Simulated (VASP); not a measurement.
VASP runs on CeHg (space group Pm-3m) share one base input (PBE GGA, plane waves, VASP's PBE PAW potentials (set 64)) and change the settings named in each case.

File POSCAR:
```
CeHg
1.0
  3.8415200000   0.0000000000   0.0000000000
  0.0000000000   3.8415200000   0.0000000000
  0.0000000000   0.0000000000   3.8415200000
Ce Hg
1 1
Cart
  0.0000000000   0.0000000000   0.0000000000
  1.9207600000   1.9207600000   1.9207600000
```

### INCAR
```
SYSTEM=CeHg
PREC=Accurate; ENCUT=400; LREAL=.FALSE.
LASPH=.TRUE.
EDIFF=1E-6; NELM=100; ALGO=Normal
LMAXMIX=6
ISMEAR=1; SIGMA=0.1
GGA=PE
ISPIN=2
ISIF=2
LWAVE=.FALSE.; LCHARG=.FALSE.; LORBIT=10
```

KPOINTS:
```
Automatic mesh
0
Gamma
9 9 9
0 0 0
```

POTCAR, in this order: Ce Hg (PBE.64 set). Program: vasp_std. The INCAR's line for the spin-polarised start is left out here.

```tsv
change	E(σ→0) (eV/atom)	pressure (GPa)	moment (μB)	−TS (eV)	irreducible k-points
base run	-3.3428	-0.97	1.36	-0.0076	35
KGAMMA = .FALSE., KSPACING = 0.6, KPOINTS file removed	-3.4066	-1.25	1.48	-0.0004	4
KGAMMA = .FALSE., KSPACING = 0.16, KPOINTS file removed	-3.3462	-0.76	1.45	-0.0075	56
KGAMMA = .TRUE., KSPACING = 0.4, KPOINTS file removed	-3.3417	-1.33	1.21	-0.0057	10
KGAMMA = .TRUE., KSPACING = 0.3, KPOINTS file removed	-3.3517	-0.94	1.47	-0.0034	20
KGAMMA = .TRUE., KSPACING = 0.5, KPOINTS file removed	-3.3425	-1.11	1.19	-0.0109	10
```

The differences between these rows come from the k-mesh alone, and they don't shrink evenly as the mesh gets denser. The base mesh isn't converged either: from 35 to 56 irreducible k-points, the energy still moves from -3.3428 to -3.3462 eV/atom and the moment from 1.36 to 1.45 μB.

The run has a spin-polarised start. Unless said otherwise, spin-orbit coupling is left out, though it shifts the bands of the heavy elements here.

Left out are runs that ran out of time, are held back, or changed the cell or the kind of run, fixed moments of cells without a moment, rows past the twelfth, gaps on odd meshes, pressures of charged cells and columns that move by less than the noise.

The structure comes from a computed database's CeHg entry (Pm-3m); how it stands against other phases isn't given here. The cell was not relaxed at this level. The spin order is the one that the start imposed; others were not tried in this run.
